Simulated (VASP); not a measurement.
```xyz
78
Lattice="9.1758 -4.8066 0.0004 9.1758 4.8066 0.0004 6.6576 0.0000 7.9357" Properties=species:S:1:pos:R:3 pbc="T T T"
Al     4.4016     0.0000     1.3968
Al     1.8507     0.0000     0.5873
Al     8.0863     0.0146     2.5463
Al    13.9828     0.0000     7.3488
Al     7.7305     0.0000     5.3647
Al     5.1795     0.0000     4.5552
Al    11.4318     0.0000     6.5393
Al    15.2419     2.4033     3.3812
Al     8.9896     2.4033     1.3970
Al     6.4386     2.4033     0.5875
Al    12.6909     2.4033     2.5716
Al    18.5707     2.4033     7.3490
Al    12.3184     2.4033     5.3649
Al     9.8077     2.3823     4.5142
Al    16.0198     2.4033     6.5395
Al    15.2419    -2.4033     3.3812
Al     8.9896    -2.4033     1.3970
Al     6.4386    -2.4033     0.5875
Al    12.6909    -2.4033     2.5716
Al    18.5707    -2.4033     7.3490
Al    12.3184    -2.4033     5.3649
Al     9.7428    -2.4269     4.5559
Al    16.0198    -2.4033     6.5395
Al    19.8298     0.0000     3.3814
Al    13.5775     0.0000     1.3972
Al    11.0185    -0.0256     0.6110
Al    17.2789     0.0000     2.5718
Al    23.1586     0.0000     7.3492
Al    16.9063     0.0000     5.3651
Al    14.3554     0.0000     4.5556
Al    20.6077     0.0000     6.5397
O      4.7906    -0.9325     2.9760
O      5.1759     1.6679     1.7619
O      7.7141     0.9325     0.9923
O      6.8403     0.7354     3.7458
O      7.3288    -1.6679     2.2064
O      5.6644    -0.7354     0.2224
O      8.1194    -0.9325     6.9438
O      8.5047     1.6679     5.7297
O     10.1691     0.7354     7.7137
O     10.6576    -1.6679     6.1742
O      9.0029    -0.6933     4.2309
O      9.3950     1.5106     2.9404
O      9.7638     4.0712     1.7621
O     12.3020     3.3358     0.9925
O     11.4282     3.1387     3.7460
O     11.8806     0.7038     2.1735
O     10.2523     1.6679     0.2227
O     12.7073     1.4708     6.9440
O     13.0926     4.0712     5.7299
O     15.6308     3.3358     4.9603
O     14.7570     3.1387     7.7139
O     15.2456     0.7354     6.1744
O     13.5811     1.6679     4.1905
O      9.3785    -3.3358     2.9762
O      9.7421    -0.7681     1.7272
O     12.3020    -1.4708     0.9925
O     11.4115    -1.6885     3.7336
O     11.9167    -4.0712     2.2066
O     10.2523    -3.1387     0.2227
O     12.7073    -3.3358     6.9440
O     13.0926    -0.7354     5.7299
O     15.6308    -1.4708     4.9603
O     14.7570    -1.6679     7.7139
O     15.2456    -4.0712     6.1744
O     13.5811    -3.1387     4.1905
O     13.9664    -0.9325     2.9764
O     14.3517     1.6679     1.7623
O     16.8899     0.9325     0.9927
O     16.0161     0.7354     3.7462
O     16.5047    -1.6679     2.2068
O     14.8402    -0.7354     0.2229
O     17.2952    -0.9325     6.9443
O     17.6805     1.6679     5.7302
O     20.2188     0.9325     4.9605
O     19.3449     0.7354     7.7141
O     19.8335    -1.6679     6.1746
O     18.1691    -0.7354     4.1907
```
Cell charge -1.

Computed with PBE GGA, VASP's PBE PAW potentials (set 64) (plane waves; VASP). Run with PREC = Normal, LREAL = Auto, ISYM = 0, NELECT = 376.0, EDIFF = 1E-5, 400 eV cut-off, 1×1×1 Γ-centred mesh, Gaussian smearing of 0.050 eV, potentials Al O. Starting moments (MAGMOM): 78*0.0256. The cell's moment is fixed (NUPDOWN = 2). This triplet is an excited state of the defect: its highest filled spin-up level (8.35 eV) ends above its lowest empty spin-down level (6.06 eV). The structure and energies below are for this state, not for the closed-shell singlet.

The cell is charged, with a uniform compensating background. The supercell is sampled at Γ alone, which is coarse: total energies, pressure and levels can be off, energies of defects by several tenths of an eV.

The ions are relaxed. Predict the relaxed structure.

```xyz
78
Lattice="9.1758 -4.8066 0.0004 9.1758 4.8066 0.0004 6.6576 0.0000 7.9357" Properties=species:S:1:pos:R:3 pbc="T T T"
Al     4.3986    -0.0043     1.4111
Al     1.8464    -0.0056     0.5849
Al     8.2974     0.0018     2.6329
Al    14.0072     0.0102     7.3751
Al     7.7247     0.0079     5.3708
Al     5.2039     0.0007     4.5422
Al    11.4480    -0.0136     6.5715
Al    15.2645     2.4150     3.3634
Al     8.9881     2.4052     1.3905
Al     6.4463     2.4006     0.6092
Al    12.6758     2.3827     2.5745
Al    18.5651     2.3817     7.3375
Al    12.3440     2.4423     5.3959
Al     9.7219     2.3994     4.4686
Al    16.0258     2.4013     6.5394
Al    15.2534    -2.4206     3.3871
Al     8.9776    -2.4128     1.3903
Al     6.4441    -2.3902     0.5917
Al    12.6846    -2.3939     2.5659
Al    18.5720    -2.3943     7.3377
Al    12.3250    -2.4111     5.3557
Al     9.7818    -2.2815     4.5014
Al    16.0219    -2.3900     6.5398
Al    19.8156     0.0170     3.3901
Al    13.5824     0.0039     1.3938
Al    10.9792    -0.0219     0.7109
Al    17.2691     0.0084     2.5779
Al    23.1691     0.0068     7.3489
Al    16.9210     0.0169     5.3829
Al    14.3420    -0.0037     4.5497
Al    20.6142    -0.0025     6.5456
O      4.7731    -0.9434     2.9821
O      5.1693     1.6616     1.7614
O      7.7105     0.9480     0.9938
O      6.8398     0.7297     3.7477
O      7.3254    -1.6668     2.1972
O      5.6603    -0.7271     0.2305
O      8.1057    -0.9293     6.9532
O      8.5451     1.6590     5.7146
O     10.1707     0.7418     7.7137
O     10.6540    -1.6500     6.1809
O      8.8802    -0.7628     4.2374
O      9.2931     1.5593     2.9556
O      9.7630     4.0777     1.7625
O     12.3033     3.3313     0.9877
O     11.4120     3.0902     3.7657
O     11.9974     0.7785     2.0738
O     10.2501     1.6634     0.2191
O     12.7209     1.4805     6.9482
O     13.1047     4.0855     5.7284
O     15.5795     3.3116     4.9714
O     14.7597     3.1496     7.7070
O     15.2447     0.7345     6.1782
O     13.5324     1.6438     4.2002
O      9.3720    -3.3342     2.9743
O      9.6709    -0.7869     1.6481
O     12.3019    -1.4891     0.9865
O     11.4618    -1.8280     3.7774
O     11.9195    -4.0897     2.2101
O     10.2461    -3.1537     0.2071
O     12.7094    -3.3308     6.9452
O     13.0702    -0.7199     5.7163
O     15.6372    -1.4710     4.9601
O     14.7181    -1.6851     7.6628
O     15.2590    -4.0668     6.1839
O     13.6135    -3.1530     4.2084
O     13.9616    -0.9366     2.9782
O     14.3843     1.6671     1.7649
O     16.8942     0.9228     0.9879
O     16.0055     0.7423     3.7505
O     16.4673    -1.6299     2.1991
O     14.8377    -0.7425     0.2162
O     17.3038    -0.9313     6.9482
O     17.6882     1.6807     5.7177
O     20.2184     0.9020     4.9731
O     19.3624     0.7359     7.6820
O     19.8491    -1.6952     6.1621
O     18.1612    -0.7210     4.1943
```
Cell charge -1. The cell ends with 2.00 μB, on the first 30 sites 0.00 0.00 0.00 0.00 0.00 0.00 0.07 0.00 0.00 0.00 0.00 0.00 0.03 0.02 0.00 0.00 0.00 0.00 0.00 0.00 0.00 0.00 0.00 0.00 0.00 0.00 0.00 0.00 0.00 0.00 μB.

How much energy does the relaxation gain?

The energy (σ→0) changes by -23.4 meV/atom, in 14 ionic steps.

The cell is a supercell with a defect, built from Al2O3 (corundum): vac_Al-vac_O, charge -1.
